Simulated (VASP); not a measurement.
Data:

```xyz
6
Lattice="1.6532 -2.8635 0.0000 1.6532 2.8635 0.0000 0.0000 0.0000 13.5564" Properties=species:S:1:pos:R:3 pbc="T T T"
Mo     1.6532     0.9545     3.3891
Mo     1.6532    -0.9545    10.1673
Se     1.6532     0.9545    11.8222
Se     1.6532    -0.9545     5.0441
Se     1.6532    -0.9545     1.7341
Se     1.6532     0.9545     8.5123
```

The numbers are results of SCAN meta-GGA, VASP's PBE PAW potentials (set 64) (plane waves; VASP), not measurements. Run with 520 eV cut-off, 9×9×2 Γ-centred mesh, tetrahedra with Blöchl corrections, potentials Mo_sv Se.

The path is coarsely sampled, so an indirect gap can come out somewhat too large.

Question: Estimate the energy per atom (σ→0), band gap (over mesh and band path) with the smallest direct gap where there is one.

Answer: 
```
Quantity                                                 Value
---------------------------------------------  ---------------
band gap (over mesh and band path)                     1.21 eV
smallest direct gap (over mesh and band path)          1.52 eV
energy per atom (σ→0)                          -25.710 eV/atom
```

Total energies compare only between runs with the same potentials, cut-off and functional.

The compound is MoSe2 in the 2H layered structure. It was relaxed first, which changed the volume by +6 %.
